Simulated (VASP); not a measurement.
A convergence study with VASP on ZrN (rock salt): a few settings are varied, all else stays as given below, so the limit is that of these other settings. The cell's lengths are 1 % over those of the tabulated start and one atom is moved, so it is off equilibrium.

```yaml
crystal:
  lattice:
    - [0.00000, 2.31290, 2.31290]
    - [2.31290, 0.00000, 2.31290]
    - [2.31290, 2.31290, 0.00000]
  atoms:
    - { symbol: Zr, position: [0.00000, 0.00000, 0.00000] }
    - { symbol: N, position: [0.48690, 0.51310, 0.51310] }
```

Computed with PBE GGA, VASP's PBE PAW potentials (set 64) (plane waves; VASP). The last row used: LREAL = Auto, 700 eV cut-off, 11×11×11 Γ-centred mesh, first-order Methfessel-Paxton smearing of 0.10 eV, potentials Zr_sv N.

```tsv
setting	E (eV/atom)	pressure (GPa)	plane waves
ENCUT = 400, LREAL = .FALSE., PREC = Normal	-10.1739	-6.93	462
ENCUT = 500, LREAL = .FALSE., PREC = Normal	-10.1707	-4.18	639
ENCUT = 600, LREAL = .FALSE., PREC = Normal	-10.1714	-4.26	869
ENCUT = 700, LREAL = .FALSE., PREC = Normal	-10.1730	-4.23	1049
ENCUT = 400, LREAL = .FALSE., PREC = Accurate	-10.1726	-6.99	462
ENCUT = 500, LREAL = .FALSE., PREC = Accurate	-10.1706	-4.19	639
ENCUT = 600, LREAL = .FALSE., PREC = Accurate	-10.1714	-4.26	869
ENCUT = 700, LREAL = .FALSE., PREC = Accurate	-10.1730	-4.23	1049
ENCUT = 400, LREAL = Auto, PREC = Normal	-10.1739	-6.93	462
ENCUT = 500, LREAL = Auto, PREC = Normal	-10.1709	-4.17	639
ENCUT = 600, LREAL = Auto, PREC = Normal	-10.1717	-4.37	869
ENCUT = 700, LREAL = Auto, PREC = Normal	-10.1730	-4.36	1049
ENCUT = 400, LREAL = Auto, PREC = Accurate	-10.1724	-7.00	462
ENCUT = 500, LREAL = Auto, PREC = Accurate	-10.1707	-4.19	639
ENCUT = 600, LREAL = Auto, PREC = Accurate	-10.1715	-4.25	869
ENCUT = 700, LREAL = Auto, PREC = Accurate	-10.1733	-4.23	1049
```

Left out are rungs that failed or repeat a setting and relaxations that didn't move; long series are thinned to 24 rows.

The compound is ZrN in the rock salt structure. The cell was not relaxed at this level, it is distorted from the ideal structure. The electron count is odd and the run is not spin-polarised, which forces a metal.
